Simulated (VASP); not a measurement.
Input for VASP

### POSCAR
```
InP
1
    0.0000000000     2.9937000000     2.9937000000
    2.9937000000     0.0000000000     2.9937000000
    2.9937000000     2.9937000000     0.0000000000
In P
1 1
Direct
 -0.0116912182   0.0116912182   0.0283929585
  0.2500000000   0.2500000000   0.2500000000
```

**INCAR**
```
SYSTEM = InP
PREC = Accurate
ENCUT = 400
EDIFF = 1E-6
NELM = 100
ALGO = Normal
LREAL = .FALSE.
LASPH = .TRUE.
ISMEAR = 0
SIGMA = 0.05
GGA = PE
LMAXMIX = 4
LWAVE = .FALSE.
LCHARG = .FALSE.
ISIF = 2
IBRION = 2
NSW = 40
EDIFFG = 0.01
```

**KPOINTS**
```
Automatic mesh
0
Gamma
6 6 6
0 0 0
```

POTCAR, in this order: In_d P (PBE.64 set). Program: vasp_std.

Output of the run:

File standard output:
```
 POSCAR found type information on POSCAR InP
 POSCAR found :  2 types and       2 ions
 Reading from existing POTCAR
 Reading from existing POTCAR
 LDA part: xc-table for (Slater+PW92), standard interpolation
 POSCAR, INCAR and KPOINTS ok, starting setup
 WAVECAR not read
 entering main loop
       N       E                     dE             d eps       ncg     rms          rms(c)
DAV:   1     0.101785502316E+03    0.10179E+03   -0.73941E+03  2922   0.129E+03
DAV:   2    -0.117799883727E+01   -0.10296E+03   -0.99739E+02  3062   0.295E+02
DAV:   3    -0.854419304734E+01   -0.73662E+01   -0.73145E+01  3795   0.858E+01
DAV:   4    -0.873686295929E+01   -0.19267E+00   -0.19255E+00  3422   0.157E+01
DAV:   5    -0.874579172849E+01   -0.89288E-02   -0.89284E-02  4344   0.290E+00    0.522E+00
DAV:   6    -0.835626986209E+01    0.38952E+00   -0.77746E-01  4284   0.151E+01    0.320E+00
DAV:   7    -0.833349913493E+01    0.22771E-01   -0.18758E-01  3873   0.358E+00    0.119E+00
DAV:   8    -0.833400964537E+01   -0.51051E-03   -0.15583E-02  3661   0.177E+00    0.335E-01
DAV:   9    -0.833481598412E+01   -0.80634E-03   -0.23895E-03  3670   0.694E-01    0.190E-01
DAV:  10    -0.833485946197E+01   -0.43478E-04   -0.20808E-04  3649   0.128E-01    0.129E-01
DAV:  11    -0.833492040666E+01   -0.60945E-04   -0.50422E-05  3317   0.531E-02    0.426E-02
DAV:  12    -0.833493502849E+01   -0.14622E-04   -0.41718E-05  3409   0.108E-01    0.188E-02
DAV:  13    -0.833493531729E+01   -0.28879E-06   -0.21234E-06  3159   0.144E-02
   1 F= -.83349353E+01 E0= -.83349272E+01  d E =-.833494E+01
 bond charge predicted
       N       E                     dE             d eps       ncg     rms          rms(c)
DAV:   1    -0.834792031928E+01   -0.12985E-01   -0.11422E+01  3497   0.254E+01    0.111E+00
DAV:   2    -0.838708427923E+01   -0.39164E-01   -0.40496E-01  4183   0.637E+00    0.383E-01
DAV:   3    -0.838681137732E+01    0.27290E-03   -0.34502E-03  3811   0.788E-01    0.296E-01
DAV:   4    -0.838670185775E+01    0.10952E-03   -0.82830E-04  3809   0.440E-01    0.123E-01
DAV:   5    -0.838672757625E+01   -0.25719E-04   -0.13521E-04  3307   0.105E-01    0.374E-02
DAV:   6    -0.838673037720E+01   -0.28009E-05   -0.95356E-06  3682   0.448E-02    0.153E-02
DAV:   7    -0.838673031627E+01    0.60924E-07   -0.12683E-06  1951   0.160E-02
   2 F= -.83867303E+01 E0= -.83867303E+01  d E =-.517950E-01
 trial-energy change:   -0.051795  1 .order   -0.052098   -0.079769   -0.024427
 bond charge predicted
       N       E                     dE             d eps       ncg     rms          rms(c)
DAV:   1    -0.838539925365E+01    0.13311E-02   -0.24380E+00  3457   0.113E+01    0.444E-01
DAV:   2    -0.839249449433E+01   -0.70952E-02   -0.73955E-02  4273   0.300E+00    0.144E-01
DAV:   3    -0.839243210992E+01    0.62384E-04   -0.62910E-04  3824   0.343E-01    0.112E-01
DAV:   4    -0.839241109677E+01    0.21013E-04   -0.16058E-04  3729   0.194E-01    0.478E-02
DAV:   5    -0.839241654255E+01   -0.54458E-05   -0.27626E-05  3242   0.476E-02    0.163E-02
DAV:   6    -0.839241712729E+01   -0.58475E-06   -0.13234E-06  2311   0.172E-02
   3 F= -.83924171E+01 E0= -.83924171E+01  d E =-.574818E-01
 reached required accuracy - stopping structural energy minimisation
```

File OUTCAR:
```
------------------------ aborting loop because EDIFF is reached ----------------------------------------
  FORCE on cell =-STRESS in cart. coord.  units (eV):
  Direction    XX          YY          ZZ          XY          YZ          ZX
  --------------------------------------------------------------------------------------
  Total       -0.2957937     -0.2954760     -0.2984840     -0.1092102      0.0192530     -0.0027457
  in kB       -8.8317083     -8.8222206     -8.9120327     -3.2607619      0.5748499     -0.0819808
  external PRESSURE =      -8.8553205 kB  Pullay stress =       0.0000000 kB
  volume of cell :       53.66
      direct lattice vectors                 reciprocal lattice vectors
     0.000000000  2.993700000  2.993700000    -0.167017403  0.167017403  0.167017403
     2.993700000  0.000000000  2.993700000     0.167017403 -0.167017403  0.167017403
     2.993700000  2.993700000  0.000000000     0.167017403  0.167017403 -0.167017403
  FREE ENERGIE OF THE ION-ELECTRON SYSTEM (eV)
  ---------------------------------------------------
  free  energy   TOTEN  =        -8.3924171273 eV

  energy  without entropy=       -8.3924171217  energy(sigma->0) =       -8.39241712

 reached required accuracy - stopping structural energy minimisation
```
(Selected blocks of OUTCAR.)

### Question
Read input and log: which fault does this run have?
(A) simple mixing (IMIX = 1) with AMIX above 1 overshoots
(B) SIGMA is far too large
(C) EDIFFG is positive, so the stop tests the energy change and not the forces
(D) selective dynamics freezes every atom

### Answer
C, EDIFFG is positive, so the stop tests the energy change and not the forces. The run ends without an error. Against the sound run, the energy per atom (σ→0) rises by 0.001 eV/atom; the pressure hardly moves; the band gap decreases by 0.03 eV.

To mend it, set EDIFFG = -0.01.

The mended run (PBE GGA, plane waves, VASP's PBE PAW potentials (set 64)) converges, and its OSZICAR ends with
```
   7 F= -.83935319E+01 E0= -.83935319E+01  d E =-.143915E-04
```

The compound is InP in the zinc blende structure. In the starting cell atoms are displaced from their ideal sites.
